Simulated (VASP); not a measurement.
Method: PBEsol GGA, VASP's PBE PAW potentials (set 64) (plane waves; VASP 6.6.1).

A VASP calculation is set up with these files.

### INCAR
```
SYSTEM = Ag2O3
PREC = Accurate
ENCUT = 520
EDIFF = 1E-7
NELM = 100
ALGO = Normal
LREAL = .FALSE.
LASPH = .TRUE.
ISMEAR = 0
SIGMA = 0.01
GGA = PS
LMAXMIX = 4
LWAVE = .FALSE.
LCHARG = .FALSE.
LCALCPOL = .TRUE.
DIPOL = 0.123 0.137 0.151
ISIF = 2
```

**KPOINTS**
```
Automatic mesh
0
Gamma
7 7 7
0 0 0
```

File POSCAR:
```
Ag2O3
1
    0.0000000000     6.4156260003     1.8410738884
    5.2220500194     0.0000000000     1.8410738884
    5.2220500194     6.4156260003     0.0000000000
Ag O
4 6
Direct
  0.8033344260   0.1705713491   0.5947474972
  0.1844224356   0.8269833395   0.4099956412
  0.8186532723   0.6552525028   0.0794286509
  0.6714014163   0.8400043588   0.4230166605
  0.3221090457   0.9510736108   0.5153305810
  0.9524852136   0.3161426947   0.2149334279
  0.0385132375   0.7346694190   0.2989263892
  0.7335613362   0.0350665721   0.9338573053
  0.4172596512   0.4120982338   0.5853820806
  0.6647399655   0.6646179194   0.8379017662
```

POTCAR, in this order: Ag O (PBE.64 set). Program: vasp_std.

The run wrote:

**OSZICAR**
```
       N       E                     dE             d eps       ncg     rms          rms(c)
DAV:   1     0.644178954051E+03    0.64418E+03   -0.43299E+04  9600   0.166E+03
DAV:   2    -0.115273647484E+02   -0.65571E+03   -0.62080E+03 10488   0.400E+02
DAV:   3    -0.595541172590E+02   -0.48027E+02   -0.47103E+02 10808   0.113E+02
DAV:   4    -0.602755962109E+02   -0.72148E+00   -0.71999E+00 10760   0.147E+01
DAV:   5    -0.602862280940E+02   -0.10632E-01   -0.10628E-01 10680   0.166E+00    0.384E+01
DAV:   6    -0.475851374244E+02    0.12701E+02   -0.83167E+01 11664   0.784E+01    0.316E+01
DAV:   7    -0.449866272924E+02    0.25985E+01   -0.13637E+01 10376   0.326E+01    0.142E+01
DAV:   8    -0.452856584183E+02   -0.29903E+00   -0.49302E+00 11544   0.151E+01    0.943E+00
DAV:   9    -0.448256216642E+02    0.46004E+00   -0.81281E-01 12432   0.806E+00    0.319E+00
DAV:  10    -0.447818169774E+02    0.43805E-01   -0.27295E-01 10136   0.311E+00    0.158E+00
DAV:  11    -0.447758738967E+02    0.59431E-02   -0.91847E-02 11072   0.161E+00    0.538E-01
DAV:  12    -0.447734463955E+02    0.24275E-02   -0.73804E-03 13792   0.736E-01    0.118E-01
DAV:  13    -0.447734750104E+02   -0.28615E-04   -0.16323E-03 10536   0.225E-01    0.601E-02
DAV:  14    -0.447734537438E+02    0.21267E-04   -0.13585E-04 11168   0.818E-02    0.293E-02
DAV:  15    -0.447734531758E+02    0.56808E-06   -0.30899E-05 10656   0.356E-02    0.200E-02
DAV:  16    -0.447734539870E+02   -0.81126E-06   -0.48037E-06 11368   0.164E-02    0.637E-03
DAV:  17    -0.447734545916E+02   -0.60458E-06   -0.96231E-07 10496   0.840E-03    0.415E-03
DAV:  18    -0.447734544979E+02    0.93719E-07   -0.15313E-07  7008   0.308E-03
   1 F= -.44773454E+02 E0= -.44773454E+02  d E =-.210549E-17
```

File OUTCAR:
```
------------------------ aborting loop because EDIFF is reached ----------------------------------------
  FORCE on cell =-STRESS in cart. coord.  units (eV):
  Direction    XX          YY          ZZ          XY          YZ          ZX
  --------------------------------------------------------------------------------------
  Total        0.4119634     -0.4550606      0.0493128      0.0000000     -0.6652642      0.0000000
  in kB        5.3504214     -5.9101502      0.6404554      0.0000000     -8.6401932      0.0000000
  external PRESSURE =       0.0269089 kB  Pullay stress =       0.0000000 kB
  volume of cell :      123.36
      direct lattice vectors                 reciprocal lattice vectors
     0.000000000  6.415626000  1.841073888    -0.095747838  0.077934718  0.271580626
     5.222050019  0.000000000  1.841073888     0.095747838 -0.077934718  0.271580626
     5.222050019  6.415626000  0.000000000     0.095747838  0.077934718 -0.271580626
 POSITION                                       TOTAL-FORCE (eV/Angst)
 -----------------------------------------------------------------------------------
      3.99653      8.96957      1.79303         0.717645      0.783656      0.484035
      6.45957      3.81356      1.86207         0.037277      0.003756     -0.038608
      3.83654      5.76176      2.71357        -0.717645      0.783656      0.484035
      6.59556      7.02138      2.78261        -0.037277      0.003756     -0.038608
      7.65764      5.37270      2.34402         0.064563     -0.160148     -0.192607
      2.77331      7.48972      2.33564         0.042654     -0.696534      0.019960
      5.39749      2.16489      1.42349        -0.064563     -0.160148     -0.192607
      5.05977     10.69753      1.41510        -0.042654     -0.696534      0.019960
      5.20889      6.43257      1.52691         0.298730      0.069271     -0.272781
      7.84623      9.64039      2.44745        -0.298730      0.069271     -0.272781
 -----------------------------------------------------------------------------------
    total drift:                                0.000002      0.000210     -0.000609
  FREE ENERGIE OF THE ION-ELECTRON SYSTEM (eV)
  ---------------------------------------------------
  free  energy   TOTEN  =       -44.7734544979 eV

  energy  without entropy=      -44.7734544979  energy(sigma->0) =      -44.77345450

            Ionic dipole moment: p[ion]=(   -15.87503   -12.79917   -56.46412 ) |e| Angst

 Total electronic dipole moment: p[elc]=(    -0.00000     0.28111     3.35712 ) |e| Angst
```
(Selected blocks of OUTCAR.)

File OUTCAR:
```
 val. band max:        4.2465402187   @ k =   0.1429   0.1429   0.0000

 cond. band min:       4.6980411926   @ k =  -0.4286   0.2857   0.1429


 Fermi energy:         4.3016581524

 k-point     1 :       0.0000    0.0000    0.0000
  band No.  band energies     occupation
      1     -14.1796      2.00000
      2     -13.2723      2.00000
      3     -13.2521      2.00000
      4     -13.0939      2.00000
      5     -12.8082      2.00000
      6     -12.5637      2.00000
      7      -2.7575      2.00000
      8      -2.6747      2.00000
      9      -2.5516      2.00000
     10      -1.9112      2.00000
     11      -1.5364      2.00000
     12      -1.5038      2.00000
     13      -1.2259      2.00000
     14      -1.0763      2.00000
     15      -1.0130      2.00000
     16      -0.6387      2.00000
     17      -0.3863      2.00000
     18      -0.1271      2.00000
     19       0.1517      2.00000
     20       0.2126      2.00000
     21       0.3080      2.00000
     22       0.4476      2.00000
     23       0.5059      2.00000
     24       0.6288      2.00000
     25       0.6883      2.00000
     26       0.8299      2.00000
     27       1.4562      2.00000
     28       1.7497      2.00000
     29       1.8765      2.00000
     30       2.0857      2.00000
     31       2.2586      2.00000
     32       2.3678      2.00000
     33       2.7332      2.00000
     34       2.7864      2.00000
     35       3.0020      2.00000
     36       3.2205      2.00000
     37       3.4407      2.00000
     38       3.9589      2.00000
     39       4.0264      2.00000
     40       4.1059      2.00000
     41       5.0386      0.00000
     42       5.8482      0.00000
     43       5.9497      0.00000
     44       6.2228      0.00000
     45       8.0521      0.00000
     46      11.7307      0.00000
     47      12.0322      0.00000
     48      12.3947      0.00000

 k-point     2 :       0.1429    0.0000    0.0000
  band No.  band energies     occupation
...
```

The structure comes from a computed database's Ag2O3 entry (Fdd2); how it stands against other phases isn't given here. It was relaxed first, and the atoms were then shifted part of the way towards a centrosymmetric arrangement, as one step of a polarisation path. So the cell run here isn't at equilibrium, and large forces remain. The shifted structure has space group Cc.
